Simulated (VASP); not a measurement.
VASP runs on Ni3Sn (space group Pm-3m) share one base input (PBEsol GGA, plane waves, VASP's PBE PAW potentials (set 64)) and change the settings named in each case.

**POSCAR**
```
Ni3Sn
1.0
  3.6895600000   0.0000000000   0.0000000000
  0.0000000000   3.6895600000   0.0000000000
  0.0000000000   0.0000000000   3.6895600000
Ni Sn
3 1
Cart
  0.0000000000   1.8447800000   1.8447800000
  1.8447800000   0.0000000000   1.8447800000
  1.8447800000   1.8447800000   0.0000000000
  0.0000000000   0.0000000000   0.0000000000
```

**INCAR**
```
SYSTEM = Ni3Sn
PREC = Accurate; ENCUT = 300; LREAL = .FALSE.
LASPH = .TRUE.
EDIFF = 1E-6; NELM = 100; ALGO = Normal
LMAXMIX = 4
ISMEAR = 0; SIGMA = 0.136
GGA = PS
ISIF = 2
LWAVE = .FALSE.; LCHARG = .FALSE.
```

KPOINTS:
```
Automatic mesh
0
Gamma
9 9 9
0 0 0
```

POTCAR, in this order: Ni Sn_d (PBE.64 set). Program: vasp_std.

| change | E(σ→0) (eV/atom) | pressure (GPa) | −TS (eV) |
|---|---|---|---|
| base run | -5.9005 | -1.97 | -0.0185 |
| GGA removed, POTCAR Ni Sn_d (LDA.64 set) | ? | ? | ? |
| GGA_COMPAT = .FALSE., LNONCOLLINEAR = .TRUE., LSORBIT = .TRUE., MAGMOM = 0.0 0.0 0.0 0.0 0.0 0.0 0.0 0.0 0.0 0.0 0.0 0.0, program vasp_ncl | -5.9202 | -2.00 | -0.0184 |
| KPOINTS 3×3×3 Γ-centred mesh | ? | ? | ? |

Fill in the missing entries.

- KPOINTS 3×3×3 Γ-centred mesh, E(σ→0) (eV/atom): -5.8535
- KPOINTS 3×3×3 Γ-centred mesh, pressure (GPa): -0.71
- KPOINTS 3×3×3 Γ-centred mesh, −TS (eV): -0.0252
- GGA removed, POTCAR Ni Sn_d (LDA.64 set), E(σ→0) (eV/atom): -6.2949
- GGA removed, POTCAR Ni Sn_d (LDA.64 set), pressure (GPa): -7.76
- GGA removed, POTCAR Ni Sn_d (LDA.64 set), −TS (eV): -0.0179

Energies of different potentials or functionals have different zeros.

The structure comes from a computed database's Ni3Sn entry (Pm-3m); how it stands against other phases isn't given here. The cell was not relaxed at this level. The run is not spin-polarised, so no magnetic state was tried.
